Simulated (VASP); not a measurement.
Level of theory: revTPSS meta-GGA, VASP's PBE PAW potentials (set 64) (plane waves; VASP).

Input for VASP

File POSCAR:
```
ZnSe
2.857160
  0.0000000000   0.9999999441   0.9999999441
  0.9999999441   0.0000000000   0.9999999441
  0.9999999441   0.9999999441   0.0000000000
Zn Se
1 1
Cart
  0.0000000000   0.0000000000   0.0000000000
  0.4999999721   0.4999999721   0.4999999721
```

**KPOINTS**
```
Automatic
0
Gamma
  8 8 8
```

**INCAR**
```
! general
SYSTEM  = ZnSe
PREC    = Accurate
ENCUT   = 520
LREAL   = .FALSE.   ! projection in real space or not
LASPH   = .TRUE.   ! aspherical one-centre terms

! electronic loop
EDIFF   = 1E-7   ! SCF stop (eV)
NELM    = 100   ! most electronic steps
ALGO    = Normal   ! blocked Davidson
LMAXMIX = 4   ! l cut-off of mixed one-centre charges
LMIXTAU = .TRUE.

! smearing
ISMEAR  = 0   ! Gaussian
SIGMA   = 0.05

! functional
METAGGA = RTPSS

! ions
ISIF    = 2   ! forces and stress, cell fixed

! output
LWAVE   = .FALSE.
LCHARG  = .FALSE.
```

POTCAR, in this order: Zn Se (PBE.64 set). Program: vasp_std.

Output

OUTCAR:
```
 ion  position               nearest neighbor table
   1  0.000  0.000  0.000-   2 2.47   2 2.47   2 2.47   2 2.47
   2  0.250  0.250  0.250-   1 2.47   1 2.47   1 2.47   1 2.47
  LATTYP: Found a face centered cubic cell.
 ALAT       =     5.7143196808
 Subroutine PRICEL returns:
 Original cell was already a primitive cell.
 Subroutine GETGRP returns: Found 24 space group operations
The static configuration has the point symmetry T_d .
The dynamic configuration has the point symmetry T_d .
 Subroutine INISYM returns: Found 24 space group operations
 Subroutine IBZKPT returns following result:
 Found     29 irreducible k-points:

 Following reciprocal coordinates:
            Coordinates               Weight
  0.000000  0.000000  0.000000      1.000000
  0.125000  0.000000  0.000000      8.000000
  0.250000  0.000000  0.000000      8.000000
  0.375000  0.000000  0.000000      8.000000
  0.500000  0.000000  0.000000      4.000000
  0.125000  0.125000  0.000000      6.000000
  0.250000  0.125000  0.000000     24.000000
  0.375000  0.125000  0.000000     24.000000
  0.500000  0.125000  0.000000     24.000000
 -0.375000  0.125000  0.000000     24.000000
 -0.250000  0.125000  0.000000     24.000000
 -0.125000  0.125000  0.000000     12.000000
  0.250000  0.250000  0.000000      6.000000
  0.375000  0.250000  0.000000     24.000000
  0.500000  0.250000  0.000000     24.000000
 -0.375000  0.250000  0.000000     24.000000
 -0.250000  0.250000  0.000000     12.000000
  0.375000  0.375000  0.000000      6.000000
  0.500000  0.375000  0.000000     24.000000
 -0.375000  0.375000  0.000000     12.000000
  0.500000  0.500000  0.000000      3.000000
  0.375000  0.250000  0.125000     24.000000
  0.500000  0.250000  0.125000     48.000000
 -0.375000  0.250000  0.125000     24.000000
  0.500000  0.375000  0.125000     24.000000
 -0.375000  0.375000  0.125000     48.000000
 -0.250000  0.375000  0.125000     24.000000
 -0.375000  0.500000  0.125000     12.000000
 -0.250000  0.500000  0.250000      6.000000
   k-points           NKPTS =     29   k-points in BZ     NKDIM =     29   number of bands    NBANDS=     13
   number of dos      NEDOS =    301   number of ions     NIONS =      2
   total plane-waves  NPLWV =  27000
   dimension x,y,z NGX =    30 NGY =   30 NGZ =   30
   dimension x,y,z NGXF=    60 NGYF=   60 NGZF=   60
   ions per type =               1   1
   PREC   = accura    normal or accurate (medium, high low for compatibility)
   ISTART =      0    job   : 0-new  1-cont  2-samecut
   ICHARG =      2    charge: 1-file 2-atom 10-const
   ISPIN  =      1    spin polarized calculation?
   LNONCOLLINEAR =      F non collinear calculations
   LSORBIT =      F    spin-orbit coupling
   INIWAV =      1    electr: 0-lowe 1-rand  2-diag
   ENCUT  =  520.0 eV  38.22 Ry    6.18 a.u.   7.51  7.51  7.51*2*pi/ulx,y,z
   NELM   =    100;   NELMIN=  2; NELMDL= -5     # of ELM steps
   EDIFF  = 0.1E-06   stopping-criterion for ELM
   LREAL  =      F    real-space projection
   NLSPLINE    = F    spline interpolate recip. space projectors
   LMAXMIX     =    4 max onsite mixed and CHGCAR
   VOSKOWN=      0    Vosko Wilk Nusair interpolation
   EDIFFG = 0.1E-05   stopping-criterion for IOM
   NSW    =      0    number of steps for IOM
   NBLOCK =      1;   KBLOCK =      1    inner block; outer block
   IBRION =     -1    ionic relax: 0-MD 1-quasi-New 2-CG
   NFREE  =      0    steps in history (QN), initial steepest desc. (CG)
   ISIF   =      2    stress and relaxation
   ISYM   =      2    0-nonsym 1-usesym 2-fastsym
   TEIN   =    0.0    initial temperature
   TEBEG  =    0.0;   TEEND  =   0.0 temperature during run
   SMASS  =  -3.00    Nose mass-parameter (am)
...
```

OSZICAR:
```
       N       E                     dE             d eps       ncg     rms          rms(c)
DAV:   1     0.976183561620E+02    0.97618E+02   -0.95362E+03   754   0.166E+03
DAV:   2     0.984611264862E+01   -0.87772E+02   -0.83859E+02   784   0.279E+02
DAV:   3     0.417497928796E+01   -0.56711E+01   -0.56338E+01   979   0.736E+01
DAV:   4     0.411910088140E+01   -0.55878E-01   -0.55866E-01   784   0.778E+00
DAV:   5     0.411880988257E+01   -0.29100E-03   -0.29099E-03   929   0.571E-01    0.522E+00
DAV:   6     0.654361658517E+01    0.24248E+01   -0.47632E+00   809   0.509E+01    0.344E+00
DAV:   7     0.662315839134E+01    0.79542E-01   -0.63344E-01   829   0.887E+00    0.213E+00
DAV:   8     0.673625275284E+01    0.11309E+00   -0.25938E-01   754   0.817E+00    0.818E-01
DAV:   9     0.655446315128E+01   -0.18179E+00   -0.22644E-01   764   0.725E+00    0.355E-01
DAV:  10     0.662181470261E+01    0.67352E-01   -0.89093E-02   754   0.287E+00    0.208E-01
DAV:  11     0.656774175340E+01   -0.54073E-01   -0.14043E-02   754   0.167E+00    0.108E-01
DAV:  12     0.656393539616E+01   -0.38064E-02   -0.31888E-03   794   0.627E-01    0.501E-02
DAV:  13     0.656385913574E+01   -0.76260E-04   -0.57986E-04   865   0.403E-01    0.169E-02
DAV:  14     0.656351329776E+01   -0.34584E-03   -0.24367E-04   754   0.268E-01    0.147E-02
DAV:  15     0.656345970802E+01   -0.53590E-04   -0.54780E-05   819   0.163E-01    0.115E-02
DAV:  16     0.656346033880E+01    0.63078E-06   -0.19220E-05   759   0.600E-02    0.792E-03
DAV:  17     0.656344142726E+01   -0.18912E-04   -0.10207E-05   824   0.439E-02    0.221E-03
DAV:  18     0.656344067715E+01   -0.75011E-06   -0.13188E-06   824   0.162E-02    0.669E-04
DAV:  19     0.656344048233E+01   -0.19482E-06   -0.20308E-07   677   0.673E-03    0.458E-04
DAV:  20     0.656344046645E+01   -0.15881E-07   -0.11461E-07   562   0.508E-03
   1 F= 0.65634405E+01 E0= 0.65634405E+01  d E =-.178500E-13
```

**OUTCAR**
```
------------------------ aborting loop because EDIFF is reached ----------------------------------------
  FORCE on cell =-STRESS in cart. coord.  units (eV):
  Direction    XX          YY          ZZ          XY          YZ          ZX
  --------------------------------------------------------------------------------------
  Total       -0.5116670     -0.5116670     -0.5116670      0.0000000      0.0000000      0.0000000
  in kB      -17.5737468    -17.5737468    -17.5737468      0.0000000      0.0000000      0.0000000
  external PRESSURE =     -17.5737468 kB  Pullay stress =       0.0000000 kB
  volume of cell :       46.65
      direct lattice vectors                 reciprocal lattice vectors
     0.000000000  2.857159840  2.857159840    -0.174998960  0.174998960  0.174998960
     2.857159840  0.000000000  2.857159840     0.174998960 -0.174998960  0.174998960
     2.857159840  2.857159840  0.000000000     0.174998960  0.174998960 -0.174998960
  FREE ENERGIE OF THE ION-ELECTRON SYSTEM (eV)
  ---------------------------------------------------
  free  energy   TOTEN  =         6.5634404665 eV

  energy  without entropy=        6.5634404665  energy(sigma->0) =        6.56344047
```
(Selected blocks of OUTCAR.)

The compound is ZnSe in the zinc blende structure. This cell is one point of a volume scan, at 1.03 of the reference volume.
